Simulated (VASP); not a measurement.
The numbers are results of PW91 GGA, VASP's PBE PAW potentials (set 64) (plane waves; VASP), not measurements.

VASP ran on this input.

**INCAR**
```
SYSTEM = SrTe
PREC = Accurate
ENCUT = 520
EDIFF = 1E-6
NELM = 100
ALGO = Normal
LREAL = .FALSE.
LASPH = .TRUE.
ISMEAR = 0
SIGMA = 0.05
GGA = 91
LMAXMIX = 4
LWAVE = .FALSE.
LCHARG = .FALSE.
IBRION = 2
ISIF = 3
NSW = 60
EDIFFG = -0.01
```

File POSCAR:
```
SrTe
1
    0.0000000000     3.3594472707     3.3594472707
    3.3594472707     0.0000000000     3.3594472707
    3.3594472707     3.3594472707     0.0000000000
Sr Te
1 1
Direct
  0.0000000000   0.0000000000   0.0000000000
  0.5000000000   0.5000000000   0.5000000000
```

**KPOINTS**
```
Automatic mesh
0
Gamma
6 6 6
0 0 0
```

POTCAR, in this order: Sr_sv Te (PBE.64 set). Program: vasp_std.

The resulting files:

**OUTCAR**
```
 ion  position               nearest neighbor table
   1  0.000  0.000  0.000-   2 3.36   2 3.36   2 3.36   2 3.36   2 3.36   2 3.36
   2  0.500  0.500  0.500-   1 3.36   1 3.36   1 3.36   1 3.36   1 3.36   1 3.36
  LATTYP: Found a face centered cubic cell.
 ALAT       =     6.7188945414
 Subroutine PRICEL returns:
 Original cell was already a primitive cell.
 Subroutine GETGRP returns: Found 48 space group operations
The static configuration has the point symmetry O_h .
The dynamic configuration has the point symmetry O_h .
 Subroutine INISYM returns: Found 48 space group operations
 Subroutine IBZKPT returns following result:
 Found     16 irreducible k-points:

 Following reciprocal coordinates:
            Coordinates               Weight
  0.000000  0.000000  0.000000      1.000000
  0.166667  0.000000  0.000000      8.000000
  0.333333  0.000000  0.000000      8.000000
  0.500000  0.000000  0.000000      4.000000
  0.166667  0.166667  0.000000      6.000000
  0.333333  0.166667  0.000000     24.000000
  0.500000  0.166667  0.000000     24.000000
 -0.333333  0.166667  0.000000     24.000000
 -0.166667  0.166667  0.000000     12.000000
  0.333333  0.333333  0.000000      6.000000
  0.500000  0.333333  0.000000     24.000000
 -0.333333  0.333333  0.000000     12.000000
  0.500000  0.500000  0.000000      3.000000
  0.500000  0.333333  0.166667     24.000000
 -0.333333  0.333333  0.166667     24.000000
 -0.333333  0.500000  0.166667     12.000000
   k-points           NKPTS =     16   k-points in BZ     NKDIM =     16   number of bands    NBANDS=     12
   number of dos      NEDOS =    301   number of ions     NIONS =      2
   total plane-waves  NPLWV =  46656
   dimension x,y,z NGX =    36 NGY =   36 NGZ =   36
   dimension x,y,z NGXF=    72 NGYF=   72 NGZF=   72
   ions per type =               1   1
   PREC   = accura    normal or accurate (medium, high low for compatibility)
   ISTART =      0    job   : 0-new  1-cont  2-samecut
...
```

OSZICAR:
```
       N       E                     dE             d eps       ncg     rms          rms(c)
DAV:   1     0.759947379541E+02    0.75995E+02   -0.72693E+03   384   0.117E+03
DAV:   2    -0.342308932485E+01   -0.79418E+02   -0.73685E+02   464   0.207E+02
DAV:   3    -0.821159283895E+01   -0.47885E+01   -0.47558E+01   528   0.479E+01
DAV:   4    -0.846135251467E+01   -0.24976E+00   -0.24955E+00   628   0.954E+00
DAV:   5    -0.846335180415E+01   -0.19993E-02   -0.19992E-02   496   0.923E-01    0.142E+01
DAV:   6    -0.835828362607E+01    0.10507E+00   -0.21062E-01   488   0.258E+00    0.866E+00
DAV:   7    -0.836121998652E+01   -0.29364E-02   -0.23376E-01   544   0.311E+00    0.981E-01
DAV:   8    -0.835963747552E+01    0.15825E-02   -0.27506E-02   472   0.825E-01    0.278E-01
DAV:   9    -0.835989855156E+01   -0.26108E-03   -0.10243E-03   508   0.245E-01    0.923E-02
DAV:  10    -0.836004311637E+01   -0.14456E-03   -0.13148E-04   468   0.834E-02    0.210E-02
DAV:  11    -0.836006145232E+01   -0.18336E-04   -0.19381E-05   500   0.311E-02    0.244E-02
DAV:  12    -0.836006188260E+01   -0.43028E-06   -0.12158E-06   456   0.649E-03
   1 F= -.83600619E+01 E0= -.83600619E+01  d E =-.836006E+01
```

**OUTCAR**
```
------------------------ aborting loop because EDIFF is reached ----------------------------------------
  FORCE on cell =-STRESS in cart. coord.  units (eV):
  Direction    XX          YY          ZZ          XY          YZ          ZX
  --------------------------------------------------------------------------------------
  Total        0.0035023      0.0035023      0.0035023      0.0000000      0.0000000     -0.0000000
  in kB        0.0740006      0.0740006      0.0740006      0.0000000      0.0000000     -0.0000000
  external PRESSURE =       0.0740006 kB  Pullay stress =       0.0000000 kB
  volume of cell :       75.83
      direct lattice vectors                 reciprocal lattice vectors
     0.000000000  3.359447271  3.359447271    -0.148834007  0.148834007  0.148834007
     3.359447271  0.000000000  3.359447271     0.148834007 -0.148834007  0.148834007
     3.359447271  3.359447271  0.000000000     0.148834007  0.148834007 -0.148834007
 POSITION                                       TOTAL-FORCE (eV/Angst)
 -----------------------------------------------------------------------------------
      0.00000      0.00000      0.00000         0.000000      0.000000      0.000000
      3.35945      3.35945      3.35945        -0.000000     -0.000000     -0.000000
 -----------------------------------------------------------------------------------
    total drift:                                0.000000      0.000000      0.000000
  FREE ENERGIE OF THE ION-ELECTRON SYSTEM (eV)
  ---------------------------------------------------
  free  energy   TOTEN  =        -8.3600618826 eV

  energy  without entropy=       -8.3600618826  energy(sigma->0) =       -8.36006188

 reached required accuracy - stopping structural energy minimisation
```
(Selected blocks of OUTCAR.)

OUTCAR:
```
 val. band max:        2.6268366969   @ k =   0.0000   0.0000   0.0000

 cond. band min:       4.3838155201   @ k =   0.5000   0.5000   0.0000


 Fermi energy:         2.8972751455

 k-point     1 :       0.0000    0.0000    0.0000
  band No.  band energies     occupation
      1     -32.0603      2.00000
      2     -14.1080      2.00000
      3     -14.1080      2.00000
      4     -14.1080      2.00000
      5      -7.2550      2.00000
      6       2.6268      2.00000
      7       2.6268      2.00000
      8       2.6268      2.00000
      9       5.3834      0.00000
     10       5.9081      0.00000
     11       5.9081      0.00000
     12       5.9081      0.00000

 k-point     2 :       0.1667    0.0000    0.0000
  band No.  band energies     occupation
      1     -32.0594      2.00000
      2     -14.1367      2.00000
      3     -14.1094      2.00000
      4     -14.1094      2.00000
      5      -7.1179      2.00000
      6       1.6228      2.00000
      7       2.2798      2.00000
      8       2.2798      2.00000
      9       5.7612      0.00000
     10       6.2509      0.00000
     11       6.2509      0.00000
     12       6.7646      0.00000

 k-point     3 :       0.3333    0.0000    0.0000
  band No.  band energies     occupation
      1     -32.0575      2.00000
      2     -14.1926      2.00000
      3     -14.1120      2.00000
      4     -14.1120      2.00000
      5      -6.8229      2.00000
      6       0.3757      2.00000
      7       1.7692      2.00000
      8       1.7692      2.00000
      9       6.0332      0.00000
     10       7.0971      0.00000
     11       7.0971      0.00000
     12       8.1849      0.00000

 k-point     4 :       0.5000    0.0000    0.0000
  band No.  band energies     occupation
      1     -32.0565      2.00000
      2     -14.2198      2.00000
      3     -14.1134      2.00000
      4     -14.1134      2.00000
      5      -6.6619      2.00000
      6      -0.1222      2.00000
...
```

Unless said otherwise, spin-orbit coupling is left out, though it shifts the bands of the heavy elements here.

The compound is SrTe in the rock salt structure. It was relaxed first. The start is the result of an earlier pass.
